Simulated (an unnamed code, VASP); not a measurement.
# Cross-check of SnS (honeycomb SnS monolayer) between VASP and the unnamed code

Wanted: the spread between two codes on one cell, functional and k mesh. Of the first pair: The structure shown is the start of the unnamed-code relaxation below; VASP solves that cell, so the two are compared at the walk's first step.

Method: plane waves, with VASP 6.6.1 beside it; PBE with D3(BJ), in the unnamed code.

## (1) Starting point

The cell holds 2 atoms: 1 S and 1 Sn. Its edges and angles: a = 3.750 Å, b = 3.750 Å, c = 26.720 Å, α = 90.0°, β = 90.0°, γ = 120.0°. Vacuum lies along c. The height across the vacuum is the one that the program set for its solve, not the one typed.

## (2) the unnamed code: relaxation, PBE with D3(BJ)

The unnamed code runs on its default PAW (the set named soft_2) files.

The two programs are compared at the cell with which this relaxation starts, whose forces are those of its first step.

The input, input.yaml:

```yaml
crystal:
  lattice:
    - [3.75, 0.0, 0.0]
    - [-1.875, 3.2475952642, 0.0]
    - [0.0, 0.0, 19.46]
  atoms:
    - { symbol: S, position: [0.6666666667, 0.3333333333, 0.4624871531] }
    - { symbol: Sn, position: [0.3333333333, 0.6666666667, 0.5375128469] }
  periodic: [true, true, false]
kpoints:
  mp_grid: { grid: [12, 12, 1] }
hamiltonian:
  xc: pbe
  dispersion: d3bj
scf:
  occupations: { method: fermi_dirac, width: 0.05 }
  convergence: { dr2_threshold: 1.0e-09 }
relax:
  f_tol: 0.004
  max_steps: 90
  cell: {}
output:
  write_potential: true
  write_density: true
  volumetric_format: npy
```

Started as:

```sh
$ dft run input.yaml --threads 2 --pin off --max-ram 3072MiB --backend cpu --events-out ev --progress --plain --runs-dir out
```

Numbers of over 12 decimals in the logs are rounded to 6 here.

What it wrote:

```text
Warning: crystal.periodic: the lattice vector that does not repeat stood 0.000° off the slab's normal, 19.460 Å along it as the deck builds it. The run solves the slab on a vector along the normal, 26.720 Å long, with every atom where it was (on the deck's vector they left 18.00 Å outside them, and the widest stretch free of ions among them is 1.46 Å). A fractional position that the run reports is one of the run's ce [...]
Warning: relax.cell: scf.convergence.dr2_threshold = 1e-9 eV is looser than the 1.52286273795e-10 eV advised for a relaxation that steers and ends on the stress (1e-10 eV for each atom of the cell: 2, times the square of relax.cell.stress_2d_tol = 0.05 N/m over 11.5 Å (the atoms' height at the walk's start and 5 Å past either face), 4.363e-2 GPa, over a crystal's default 0.05). What an SCF threshold leaves in a stress goes as its square root, and in the free energy as the threshold itself, and one threshold admits the most on a small cell: [figures from the program's tests cut] Set scf.convergence.dr2_threshold to 1.52286273795e-10 eV or tighter. [rest of the remark cut]
crystal.periodic: the lattice vector that does not repeat stood 0.000° off the slab's normal, 19.460 Å along it as the deck builds it. The run solves the slab on a vector along the normal, 26.720 Å long, with every atom where it was (on the deck's vector they left 18.00 Å outside them, and the widest stretch free of ions among them is 1.46 Å). A fractional position that the run reports is one of the run's cell, which [...]
Engine: dft, aarch64-unknown-linux-gnu
Pseudopotentials: kind: paw
Pseudopotential: S, paw, valence charge 6, recommended cutoff 420 eV (normal), S.paw
Pseudopotential: Sn, paw, valence charge 14, recommended cutoff 420 eV (normal), Sn.paw
Functional definition: PBE
  parameter kappa = 0.804
  parameter beta = 0.066725
  exchange = pbe_x(kappa = kappa, mu = beta*pi^2/3)
  correlation = pbe_c(beta = beta)
Crystal: 2 atoms, lattice volume = 325.409 Å³
Basis set: ecut = 420 eV, 6365 PW (Γ), exchange–correlation on 54×54×360 points (8 copies of the dense FFT grid, shifted against one another)
Bands: 14, of which v1, the nominal top of the filled ones, is band 10 counted from 1 (9 counted from 0)
Symmetry: 6 space group operations
Space group: P3m1 (ITA 156), of the structure as read, at distance tolerance 6.9e-5 Å
k-points: 19 of 144 (time reversal used)
Non-local potential: S, projectors of the file, l = 0: 2, l = 1: 2, l = 2: 2
[...]
Crystal: 2 atoms, lattice volume = 313.484 Å³
Basis set: ecut = 420 eV, 6101 PW (Γ), exchange–correlation on 54×54×360 points (8 copies of the dense FFT grid, shifted against one another)
iter 1 solved again at ethr=9.16e-5 eV; its pass at ethr=3.10e-3 eV (dr2=1.83e-2 eV) is discarded
SCF iter   1: F=—  HF=-6927.266690 eV  |F-HF|=—  |Δ(HF+E_count)|=         —  Δρ=8.79e-4  dr2=1.81e-2  ethr=9.16e-5  ⟨swp⟩=2.0  Hψ=2385  notcnv=0
preconditioner: auto → none  [insulator: Δε(μ)=2.344 eV  Ē_g=9.439 eV  σ=0.050 eV  W_gap=1.00  n_scr=14 (ndim 8)  ℏωp=6.6 eV  f_vac=0.781  D(μ)=0.00/eV (n_scr^D=0)  ε∞_Penn≈1.5]
SCF iter   2: F=—  HF=-6927.276103 eV  |F-HF|=—  |Δ(HF+E_count)|=   9.41e-3  Δρ=1.83e-3  dr2=8.99e-2  ethr=9.05e-5  ⟨swp⟩=4.6  Hψ=704  notcnv=0  recentre
SCF iter   3: F=—  HF=-6927.263904 eV  |F-HF|=—  |Δ(HF+E_count)|=   1.22e-2  Δρ=4.62e-4  dr2=1.87e-3  ethr=9.05e-5  ⟨swp⟩=4.4  Hψ=615  notcnv=0
SCF iter   4: F=—  HF=-6927.263559 eV  |F-HF|=—  |Δ(HF+E_count)|=   3.45e-4  Δρ=1.18e-4  dr2=2.65e-5  ethr=9.36e-6  ⟨swp⟩=2.6  Hψ=537  notcnv=0
SCF iter   5: F=—  HF=-6927.263550 eV  |F-HF|=—  |Δ(HF+E_count)|=   8.54e-6  Δρ=2.76e-5  dr2=4.03e-6  ethr=1.33e-7  ⟨swp⟩=3.1  Hψ=521  notcnv=0
SCF iter   6: F=—  HF=-6927.263550 eV  |F-HF|=—  |Δ(HF+E_count)|=   4.40e-7  Δρ=6.86e-6  dr2=1.49e-7  ethr=2.02e-8  ⟨swp⟩=3.1  Hψ=514  notcnv=0
SCF iter   7: F=—  HF=-6927.263558 eV  |F-HF|=—  |Δ(HF+E_count)|=   8.29e-6  Δρ=2.03e-6  dr2=1.25e-8  ethr=7.45e-10  ⟨swp⟩=3.5  Hψ=563  notcnv=0
SCF iter   8: F=-6927.263558 eV  HF=-6927.263558 eV  |F-HF|=1.60e-10  |Δ(HF+E_count)|=   2.79e-9  Δρ=4.39e-7  dr2=7.97e-10  ethr=5.00e-12  ⟨swp⟩=9.6  Hψ=2174  notcnv=0
SCF 4 converged in 8 iterations: F = -6927.263558 eV  dr2 = 7.97e-10
relax step   4: F+E_penalty+E_count = -6927.26355786 eV  Δ(F+E_penalty+E_count) = +2.111e-2 eV  max|allowed force component| = 6.349e-1 eV/Å  Δτ_max = 0.0268 Å  P = +1.028 N/m  Ω = 313.484 Å³  energy of the carried Pulay correction = +3.728e-4 eV  fix = [c, alpha, beta]  (8 SCF iters, rejected (line search))
[...]
relax step   5: F+E_penalty+E_count = -6927.28484485 eV  Δ(F+E_penalty+E_count) = -1.722e-4 eV  max|allowed force component| = 1.051e-3 eV/Å  Δτ_max = 0.0036 Å  P = +0.010 N/m  Ω = 319.556 Å³  energy of the carried Pulay correction = +1.812e-4 eV  fix = [c, alpha, beta]  reactions: c +0.000 N/m  (8 SCF iters, accepted)
[...]
relax step   6: F+E_penalty+E_count = -6927.28466739 eV  Δ(F+E_penalty+E_count) = +1.775e-4 eV  max|allowed force component| = 1.236e-3 eV/Å  Δτ_max = 0.0000 Å  P = +0.009 N/m  Ω = 319.556 Å³  fix = [c, alpha, beta]  reactions: c +0.000 N/m  stress off target by 9.38e-3 N/m on what of the cell is left free  SCF on the basis re-selected at this cell (its energy is not comparable with the rows above)  (5 SCF iters)
basis re-selected at this cell: Δ(F+E_penalty+E_count) = +1.775e-4 eV, ΔP = -0.000 N/m vs the last step (what re-selecting the basis moved, of the pressure what is left beyond the Pulay correction that the steps carried, after the strain that the cell walked since its last selection, with what the two solves' SCF thresholds leave and, on support functions, any second-order correction that the steps lacked; it is no measure of the basis error at this ecutwfc). The dense FFT grid was sized anew with the basis: this SCF ran on 25×25×180 points, the steps before it on 27×27×180, so part of this shift can come from that change (see relax.cell in the input reference). [rest of the remark cut]
SCF converged after 5 iterations
Free energy (F): -6927.284667 eV
Harris-Foulkes:  -6927.284667 eV  (|F-HF|=2.27e-11)
Internal energy: -6927.284667 eV  (E = F + TS)
E sigma→0 (E₀):  -6927.284667 eV
Fermi energy:    -4.918711 eV
--- Per-component energies (eV) ---
  E_band       = -367.944223
  E_kinetic    = 291.444442
  E_local      = -18343.120532  (includes V_loc(G=0)·N_el)
  E_nonlocal   = -3.707533
  E_hartree    = 9113.930900
  E_xc         = -479.081905
  E_vxc        = -182.386342  (∫ρ·V_xc dr)
  E_paw        = -4735.278043  (= ΣΔE_a)
  E_vpaw       = -358.036696  (= ΣTr[D̂ρ^β])
  E_aug_tail   = 0.000001  (compensation charges beyond the density's cutoff)
  E_ewald      = 7228.873707
  E_disp       = -0.345704  (pairwise vdW)
  E_smearing   = -0.000000  (= −TS)
  E_closure    = 0.000000  (closes the sum)
  Σ components = -6927.284667   (vs F -6927.284667, Δ=0.00e0)
--- Forces (eV/Å), atoms counted from 1 ---
  atom   1  S      0.00000000     0.00000000    -0.00123398
  atom   2  Sn     0.00000000    -0.00000000     0.00123811
  max |Σ_I F_I| component: 4.13e-6 eV/Å
--- 2D stress c σ (N/m, compression-positive) ---
        0.009375      -0.000000       0.000000
       -0.000000       0.009375       0.000000
        0.000000       0.000000       0.000000
  P = ½ c Tr σ = 0.0094 N/m
--- Band table (eV; the first three rows and the last of 19) ---
  k-point 0: bands = [... 6 lower, -11.7305, -6.5262, -6.5262, -6.4252, -3.2303, -0.8523, -0.5136, -0.5136]
  k-point 1: bands = [... 6 lower, -11.6963, -6.9674, -6.6146, -6.3500, -2.9066, -0.9320 (-0.9324°), -0.7139, -0.4562]
  k-point 2: bands = [... 6 lower, -11.6220, -7.7907, -6.8398, -6.2419, -2.5819, -1.4833, -0.3649, -0.3641]
  k-point 18: bands = [... 6 lower, -12.0529, -9.4365, -8.0767, -6.4693, -3.6554, -1.9084, -0.3743, 2.3916]
  ° read free of the cell's end (the report's vacuum.weakly_bound_levels)
--- Relaxed structure (5 steps of the walk, 4 accepted, 1 SCFs on fresh bases) ---
  F+E_penalty+E_count = -6927.28466739 eV   max|allowed force component| = 1.236e-3 eV/Å   (the final SCF, on the basis selected at the relaxed cell)
  cell:  # Å, volume = 319.5556 Å³
    - [3.716119, 0.0, 0]
    - [-1.858060, 3.218254, 0]
    - [0, 0, 26.720000002696]
  atoms:
    - { symbol: S, position: [0.666667, 0.333333, 0.336610] }
    - { symbol: Sn, position: [0.333333, 0.666667, 0.391684] }
```

Elapsed: 75 s, on 2 threads of Arm Neoverse N1, shared host.

In the SCF lines HF is the Harris–Foulkes energy and dr2 the Hartree energy of the density residual, in eV; the loop may stop once dr2 is under the threshold and the program's other checks hold. Hψ counts applications of the Hamiltonian.

## (3) VASP: single point, PBE with D3(BJ), start cell, pair 1

The same cell, functional, mesh and smearing now go to VASP, with its own data sets.

Lines of VASP's logs that name or quote its potential files are left out.

The input, INCAR:

```
SYSTEM = SnS
PREC = Accurate
ENCUT = 400
EDIFF = 1E-06
NELM = 120
ISMEAR = -1
SIGMA = 0.05
LREAL = .FALSE.
ALGO = Normal
GGA = PE
IVDW = 12
NBANDS = 16
LORBIT = 11
LWAVE = .FALSE.
LCHARG = .FALSE.
ISIF = 2
LDIPOL = .TRUE.
IDIPOL = 3
DIPOL = 0.5 0.5 0.364
LVHAR = .TRUE.
LASPH = .TRUE.
GGA_COMPAT = .FALSE.
EFERMI = MIDGAP
NELMDL = -8
```

The input, POSCAR:

```
SnS
1.0
    3.7500000000      0.0000000000      0.0000000000
   -1.8750000000      3.2475950000      0.0000000000
    0.0000000000      0.0000000000     26.7200000000
S Sn
1 1
Direct
    0.6666667180      0.3333334360      0.3368263473
    0.3333334360      0.6666668719      0.3914670659
```

The input, KPOINTS:

```
Automatic mesh
0
Gamma
12 12 1
0 0 0
```

PAW data sets: S and Sn_d (PBE family, release 64).

Started as:

```sh
$ mpirun -np 1 vasp_std
```

What it wrote:

```text
[banner, memory and clock lines left out]
running    1 mpi-ranks, on    1 nodes
 distrk:  each k-point on    1 cores,    1 groups
 distr:  one band on    1 cores,    1 groups

 POSCAR found type information on POSCAR S Sn
 POSCAR found :  2 types and       2 ions
 LDA part: xc-table for (Slater+PW92), standard interpolation
 POSCAR, INCAR and KPOINTS ok, starting setup
 FFT: planning ... GRIDC
 FFT: planning ... GRID_SOFT
 FFT: planning ... GRID
 WAVECAR not read
 entering main loop
       N       E                     dE             d eps       ncg     rms          rms(c)
DAV:   1     0.107440640823E+03    0.10744E+03   -0.77200E+03   752   0.766E+02
DAV:   2     0.408528108400E+01   -0.10336E+03   -0.10132E+03   760   0.198E+02
DAV:   3    -0.869221240076E+01   -0.12777E+02   -0.12695E+02   784   0.735E+01
DAV:   4    -0.902904088678E+01   -0.33683E+00   -0.33669E+00   800   0.153E+01
DAV:   5    -0.903932876030E+01   -0.10288E-01   -0.10288E-01   896   0.255E+00
DAV:   6    -0.903961962560E+01   -0.29087E-03   -0.29086E-03   848   0.343E-01
DAV:   7    -0.903964272338E+01   -0.23098E-04   -0.23098E-04   976   0.795E-02
DAV:   8    -0.903964283250E+01   -0.10911E-06   -0.10914E-06   728   0.680E-03    0.567E+00
DAV:   9    -0.862706092908E+01    0.41258E+00   -0.19351E+00   984   0.766E+00    0.434E+00
DAV:  10    -0.862262286140E+01    0.44381E-02   -0.20757E-01   728   0.239E+00    0.169E+00
DAV:  11    -0.862223472628E+01    0.38814E-03   -0.22134E-02   808   0.991E-01    0.327E-01
DAV:  12    -0.862189415438E+01    0.34057E-03   -0.30568E-03   792   0.322E-01    0.157E-01
DAV:  13    -0.862188582013E+01    0.83343E-05   -0.99157E-04   816   0.172E-01    0.743E-02
DAV:  14    -0.862187947111E+01    0.63490E-05   -0.14186E-04   808   0.758E-02    0.214E-02
[...]
DAV:  18    -0.862203169839E+01   -0.38259E-04   -0.34939E-06   720   0.674E-03    0.274E-03
DAV:  19    -0.862205417170E+01   -0.22473E-04   -0.11026E-06   584   0.525E-03    0.149E-03
DAV:  20    -0.862207520824E+01   -0.21037E-04   -0.65213E-07   592   0.284E-03    0.127E-03
DAV:  21    -0.862208318193E+01   -0.79737E-05   -0.21910E-07   608   0.209E-03    0.763E-04
DAV:  22    -0.862208855608E+01   -0.53742E-05   -0.13603E-07   576   0.102E-03    0.206E-04
DAV:  23    -0.862209013016E+01   -0.15741E-05   -0.23817E-08   568   0.468E-04    0.366E-04
DAV:  24    -0.862209148802E+01   -0.13579E-05   -0.39829E-08   504   0.483E-04    0.534E-05
DAV:  25    -0.862209180123E+01   -0.31321E-06   -0.40608E-09   584   0.255E-04
   1 F= -.89627377E+01 E0= -.89627377E+01  d E =-.475725E-10
```

(Continued in part 2 of 2.)

[Lines on the potential files, build, host, timing and source positions are cut from VASP's logs without a mark.]

[Logs are printed without paths, hosts, clocks, repeated set-up lines and the standing remarks that a program may print on its own settings, such as how far it seeks lower states.]

[Hosts, paths, dates, database ids (printed as entryN), source tags and the programs' standing remarks are cut or masked in the printed files.]

[VASP runs that did not converge can be left out without a line of their own.]
